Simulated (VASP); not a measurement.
# BeB2 (P-3m1) in VASP: notebook, part 2 of 2

VASP 6.6.1. Earlier steps stand in the parts before.

## 4. Relaxation of cell and atoms, PBEsol, target pressure 45 GPa, at which the enthalpy is minimised

Contents of INCAR:

```
SYSTEM = BeB2
  PREC = Accurate
  ENCUT = 600
  EDIFF = 1E-7
  ISMEAR = -1
  SIGMA = 0.1
  LREAL = .FALSE.
  LASPH = .TRUE.
  NELM = 120
  ALGO = Normal
  ISIF = 3
  LWAVE = .FALSE.
  LCHARG = .FALSE.
  GGA = PS
  IBRION = 2
  NSW = 80
  EDIFFG = -0.01
  PSTRESS = 450.0
  GGA_COMPAT = .FALSE.
  NELMIN = 4
```

Contents of KPOINTS:

```
regular mesh
0
G
  8 8 4
  0 0 0
```

Contents of POSCAR:

```
BeB2
1.0
    2.6500000000      0.0000000000      0.0000000000
   -1.3250000000      2.2949673200      0.0000000000
    0.0000000000      0.0000000000      4.2400000000
Be B
1 2
Direct
    0.0000000000      0.0000000000      0.0000000000
    0.3333333333      0.6666666667      0.2500000000
    0.6666666667      0.3333333333      0.7500000000
```

Potentials or basis: VASP PAW PBE potentials, release 64 (Be, B).

The run is started by

```bash
> cat potpaw_PBE.64/Be/POTCAR potpaw_PBE.64/B/POTCAR > POTCAR
> mpirun -np 1 vasp_std > vasp.out
```

OUTCAR:

```text
SYSTEM = BeB2
   PREC = Accurate
   ENCUT = 600
   EDIFF = 1E-7
   ISMEAR = -1
   LREAL = .FALSE.
   LASPH = .TRUE.
   NELM = 120
   ISIF = 3
   GGA = PS
   IBRION = 2
   NSW = 80
   EDIFFG = -0.01
   PSTRESS = 450.0
   NELMIN = 4

 ion  position               nearest neighbor table
   1  0.000  0.000  0.000-   2 1.86   3 1.86   2 1.86   3 1.86   3 1.86   2 1.86
   2  0.333  0.667  0.250-   1 1.86   1 1.86   1 1.86
   3  0.667  0.333  0.750-   1 1.86   1 1.86   1 1.86

  LATTYP: Found a hexagonal cell.
 ALAT       =     2.6500000000
 C/A-ratio  =     1.6000000000

  Lattice vectors:

 A1 = (   2.6500000000,   0.0000000000,   0.0000000000)
 A2 = (  -1.3250000000,   2.2949673200,   0.0000000000)
 A3 = (   0.0000000000,   0.0000000000,   4.2400000000)

Analysis of symmetry for initial positions (statically):
=====================================================================
 Subroutine PRICEL returns:
 Original cell was already a primitive cell.

 Routine SETGRP: Setting up the symmetry group for a
 hexagonal supercell.

 Subroutine GETGRP returns: Found 12 space group operations
 (whereof 12 operations were pure point group operations)
 out of a pool of 24 trial point group operations.

The static configuration has the point symmetry D_3d.

Analysis of symmetry for dynamics (positions and initial velocities):
=====================================================================
 Subroutine PRICEL returns:
 Original cell was already a primitive cell.

 Routine SETGRP: Setting up the symmetry group for a
 hexagonal supercell.

 Subroutine GETGRP returns: Found 12 space group operations
 (whereof 12 operations were pure point group operations)
 out of a pool of 24 trial point group operations.

The dynamic configuration has the point symmetry D_3d.

 Subroutine INISYM returns: Found 12 space group operations
 (whereof 12 operations are pure point group operations),
 and found     1 'primitive' translations

----------------------------------------------------------------------------------------

                                     Primitive cell

  volume of cell :      25.7863

  direct lattice vectors                    reciprocal lattice vectors
     2.650000000  0.000000000  0.000000000     0.377358491  0.217868026  0.000000000
    -1.325000000  2.294967320  0.000000000     0.000000000  0.435736052  0.000000000
     0.000000000  0.000000000  4.240000000     0.000000000  0.000000000  0.235849057

  length of vectors
     2.650000000  2.650000000  4.240000000     0.435736052  0.435736052  0.235849057

  position of ions in fractional coordinates (direct lattice)
     0.000000000  0.000000000  0.000000000
     0.333333333  0.666666667  0.250000000
     0.666666667  0.333333333  0.750000000

  ion indices of the primitive-cell ions
   primitive index   ion index
                 1           1
                 2           2
                 3           3

----------------------------------------------------------------------------------------

 KPOINTS: regular mesh

Automatic generation of k-mesh.
 Grid dimensions read from file:
 generate k-points for:    8    8    4

 Generating k-lattice:

  Cartesian coordinates                     Fractional coordinates (reciprocal lattice)
     0.047169811  0.027233503  0.000000000     0.125000000  0.000000000  0.000000000
     0.000000000  0.054467007  0.000000000     0.000000000  0.125000000  0.000000000
[... 53 lines left out ...]
   LNONCOLLINEAR =      F non collinear calculations
   LSORBIT =      F    spin-orbit coupling
   LASPH  =      T    aspherical Exc in radial PAW
   ENCUT  =  600.0 eV  44.10 Ry    6.64 a.u.   5.29  5.29  8.47*2*pi/ulx,y,z
   NELM   =    120;   NELMIN=  4; NELMDL= -5     # of ELM steps
   EDIFF  = 0.1E-06   stopping-criterion for ELM
   LREAL  =      F    real-space projection
   EDIFFG = -.1E-01   stopping-criterion for IOM
   NSW    =     80    number of steps for IOM
   IBRION =      2    ionic relax: 0-MD 1-quasi-New 2-CG
   NFREE  =      1    steps in history (QN), initial steepest desc. (CG)
   ISIF   =      3    stress and relaxation
   ISYM   =      2    0-nonsym 1-usesym 2-fastsym
   POTIM  = 0.5000    time-step for ionic-motion
   TEBEG  =    0.0;   TEEND  =   0.0 temperature during run
   PSTRESS=  450.0 pullay stress
   NELECT =       8.0000    total number of electrons
   NUPDOWN=      -1.0000    fix difference up-down
   EMIN   =  10.00;   EMAX   =-10.00  energy-range for DOS
   EFERMI =   0.00;   METHOD = LEGACY
   ISMEAR =    -1;   SIGMA  =   0.10  broadening in eV -4-tet -1-fermi 0-gaus
   EFERMI_NEDOS =   21; number of points for ismear=-14 and -15
   IALGO  =     38    algorithm
   IMIX   =      4    mixing-type and parameters
     AMIX     =   0.40;   BMIX     =  1.00
     AMIX_MAG =   1.60;   BMIX_MAG =  1.00
  volume/ion in A,a.u.               =       8.60        58.00
  Fermi-wavevector in a.u.,A,eV,Ry     =   1.108261  2.094310 16.711255  1.228243
  Thomas-Fermi vector in A             =   2.244786
   LORBIT       =      0    0 simple, 1 ext, 2 COOP (PROOUT), +10 PAW based schemes
   GGA     = PS    functional components
   LHFCALC =     F    Hartree Fock is set to
   AEXX    =    0.0000 exact exchange contribution
   IVDW    =     0    specifies the selected vdW correction
   LEPSILON=     F    determine dielectric tensor
   LRPA    =     F    only Hartree local field effects (RPA)
 conjugate gradient relaxation of ions
 non-spin polarized calculation
  energy-cutoff  :      600.00
  volume of cell :       25.79
 maximum number of plane-waves:       876
 NGX is ok and might be reduce to    24
   NGX = 11   NGY = 11   NGZ = 17

--------------------------------------- Ionic step        1  -------------------------------------------

 number of electron       8.0000000 magnetization

 Free energy of the ion-electron system (eV)
  ---------------------------------------------------
  ext. energy  EPLUGINS =         0.00000000
  ---------------------------------------------------
  free energy    TOTEN  =       -12.63213892 eV

  energy without entropy =      -12.60033535  energy(sigma->0) =      -12.61623714

------------------------ aborting loop because EDIFF is reached ----------------------------------------

  FORCE on cell =-STRESS in cart. coord.  units (eV):
  Direction    XX          YY          ZZ          XY          YZ          ZX
  --------------------------------------------------------------------------------------
  -------------------------------------------------------------------------------------
  Total        0.0537680      0.0537680      0.9230333      0.0000000     -0.0000000      0.0000000
  in kB        3.3407687      3.3407687     57.3508333      0.0000000     -0.0000000      0.0000000
  external PRESSURE =    -428.6558764 kB  Pullay stress =     450.0000000 kB
[... 100 lines left out ...]
  energy  without entropy=      -11.8719534161  energy(sigma->0) =      -11.87683377

  enthalpy is  TOTEN    =        -7.8938638352 eV   P V=        3.9878502949

 E-fermi :   9.9223     XC(G=0): -12.4932

 val. band max:        9.4081166910   @ k =   0.2500   0.2500   0.5000
 cond. band min:      10.0116877002   @ k =   0.3750   0.2500   0.2500
 fundamental gap:      0.6035710092
 Fermi energy:         9.9222879035

 k-point     1 :       0.0000    0.0000    0.0000
  band No.  band energies     occupation
      1      -7.9386      2.00000
      2      -1.1587      2.00000
      3       0.2568      2.00000
      4      19.0038      0.00000
      5      19.0038      0.00000
      6      19.7807      0.00000
      7      22.2138      0.00000
      8      22.2138      0.00000
[... 243 lines left out ...]
 k-point    24 :       0.2500    0.2500    0.2500
  band No.  band energies     occupation
      1      -1.7002      2.00000
      2       2.5826      2.00000
      3       6.4085      2.00000
      4       6.6358      2.00000
      5       8.2127      2.00000
      6      11.5146      0.00000
      7      14.2829      0.00000
      8      18.2264      0.00000

 [... further k-points ...]

[... ionic steps 4 to 16 ...]

--------------------------------------- Ionic step       17  -------------------------------------------

 number of electron       8.0000000 magnetization

------------------------ aborting loop because EDIFF is reached ----------------------------------------
[... 73 lines left out ...]
--------------------------------------- Ionic step       19  -------------------------------------------

 number of electron       8.0000000 magnetization

 Free energy of the ion-electron system (eV)
  ---------------------------------------------------
  ext. energy  EPLUGINS =         0.00000000
  ---------------------------------------------------
  free energy    TOTEN  =       -15.61324880 eV

  energy without entropy =      -15.60317359  energy(sigma->0) =      -15.60821120

 E-fermi :  10.3202     XC(G=0): -12.6481

 val. band max:       10.2989966756   @ k =   0.3750   0.2500   0.2500
 cond. band min:      10.6486027741   @ k =   0.3750   0.1250   0.0000
 fundamental gap:      0.3496060985
 Fermi energy:        10.3202191843

 k-point     1 :       0.0000    0.0000    0.0000
  band No.  band energies     occupation
      1      -7.8365      2.00000
      2      -1.3455      2.00000
      3       0.1123      2.00000
      4      19.4951      0.00000
      5      20.6004      0.00000
      6      20.6004      0.00000
      7      21.0506      0.00000
      8      23.5147      0.00000
[... 287 lines left out ...]
  energy  without entropy=      -15.6031735922  energy(sigma->0) =      -15.60821120

  enthalpy is  TOTEN    =       -10.8117247271 eV   P V=        4.8015240763

 reached required accuracy - stopping structural energy minimisation
```

OSZICAR:

```text
N       E                     dE             d eps       ncg     rms          rms(c)
DAV:   1     0.612243823813E+01    0.61224E+01   -0.43491E+03   560   0.980E+02
DAV:   2    -0.133145992503E+02   -0.19437E+02   -0.19019E+02  1024   0.122E+02
DAV:   3    -0.134465597904E+02   -0.13196E+00   -0.13174E+00   608   0.116E+01
[... 150 lines left out ...]
       N       E                     dE             d eps       ncg     rms          rms(c)
DAV:   1    -0.156132493625E+02   -0.53409E-03   -0.13445E-04   640   0.966E-02    0.309E-03
DAV:   2    -0.156132488425E+02    0.51994E-06   -0.40883E-06   736   0.176E-02    0.131E-03
DAV:   3    -0.156132488050E+02    0.37531E-07   -0.21185E-07   696   0.358E-03    0.597E-04
DAV:   4    -0.156132488035E+02    0.15112E-08   -0.16776E-08   280   0.120E-03
  19 F= -.10811725E+02 E0= -.10806687E+02  d E =-.456243E-05
```

Wall time 2.9 min (1 thread of Intel Xeon 8259CL, shared host); peak memory 0.16 GiB.

Results:

```
Free energy                                            : -15.6132 eV
Relaxed volume                                         : 5.70 Å³/atom
Relaxed cell                                           : a = 2.138 Å, b = 2.138 Å, c = 4.319 Å, α = 90.00°, β = 90.00°, γ = 120.00°
Space group after relaxing (to 0.05 Å)                 : P-3m1 (No. 164)
Energy change on relaxing (the enthalpy is what falls) : -993.7 meV/atom
Ionic steps                                            : 19
Pressure after relaxing                                : 45.0 GPa
Largest force after relaxing                           : 0.003 eV/Å
Band gap on the k mesh                                 : zero (band 4 reaches 19.50 eV, above the bottom of band 5 at 7.59 eV)
```

Forces in eV/Å, atoms in the order of the input:
```
Be   0.000  0.000  0.000
B    0.000  0.000 -0.003
B    0.000  0.000  0.003
```

The path:
```csv
step,energy change (eV),largest force (eV/Å),pressure (GPa),volume (Å³)
1,0.0000,3.0964,2.13,25.79
2,-0.3445,6.7540,58.62,18.12
3,0.7504,6.6050,158.58,14.20
4,0.0554,7.1706,104.34,15.84
5,-0.4880,4.5209,125.21,14.86
6,-0.4866,2.1369,146.39,14.25
7,-1.3886,1.3162,113.42,15.02
8,-2.9497,0.6969,45.94,17.39
9,-3.0482,0.8627,39.78,17.71
10,-3.0682,0.8979,38.43,17.78
11,-3.0925,0.6529,37.78,17.71
12,-3.0883,0.1915,36.75,17.52
13,-3.0235,0.0951,41.69,17.25
14,-2.9810,0.0347,44.78,17.10
15,-2.9786,0.0314,44.94,17.09
16,-2.9798,0.0062,45.00,17.09
17,-2.9805,0.0111,45.04,17.09
18,-2.9806,0.0119,45.04,17.09
19,-2.9811,0.0033,45.00,17.10
```

Final structure:
```yaml
crystal:
  lattice:
    - [2.13785, 0.00000, 0.00000]
    - [-1.06892, 1.85143, 0.00000]
    - [0.00000, 0.00000, 4.31910]
  atoms:
    - { symbol: Be, position: [0.00000, 0.00000, 0.00000] }
    - { symbol: B, position: [0.33333, 0.66667, 0.34899] }
    - { symbol: B, position: [0.66667, 0.33333, 0.65101] }
```

Levels at points of the mesh, in eV from the Fermi level:
| k point | band 2 | band 3 | band 4 | band 5 | band 6 | band 7 |
| --- | --- | --- | --- | --- | --- | --- |
| (0.00, 0.00, 0.00) | -11.67 | -10.21 | 9.17 | 10.28 | 10.28 | 10.73 |
| (0.50, 0.00, 0.00) | -9.63 | -5.23 | -1.81 | -1.76 | 3.56 | 3.93 |
| (0.00, 0.00, 0.50) | -14.11 | -6.29 | 2.08 | 10.31 | 10.31 | 13.44 |
| (0.50, 0.00, 0.50) | -8.91 | -6.83 | -3.63 | 3.34 | 4.42 | 4.81 |

Caveat: the k points lie up to 0.42 Å⁻¹ apart in the final cell; the cell is relaxed towards a set pressure, so the enthalpy falls and the energy may rise; the volume moved by over 15 % at a fixed basis, so the end points are rough; the PAW data sets were made with another functional, which shifts forces and pressure a little.

## 5. Summary

| cell | gap on the mesh (eV) | pressure (GPa) |
| --- | --- | --- |
| relaxed to 15 GPa | none | 15.0 |
| relaxed to 30 GPa | none | 30.0 |
| relaxed to 45 GPa | none | 45.0 |

Alike in all rows: task relaxation of cell and atoms; level PBEsol; potentials or basis VASP PAW PBE potentials, release 64 (Be, B); no spin polarisation; k mesh 8 × 8 × 4; cutoff (eV) 600; smearing fermi-dirac 0.1 eV.

Caveats: all runs use coarse meshes; the cell is relaxed towards a set pressure, so the enthalpy falls and the energy may rise; the volume moved by over 15 % at a fixed basis, so the end points are rough; the PAW data sets were made with another functional, which shifts forces and pressure a little.

Total energies depend on the potentials used, so only differences within one code and one set of settings carry meaning.
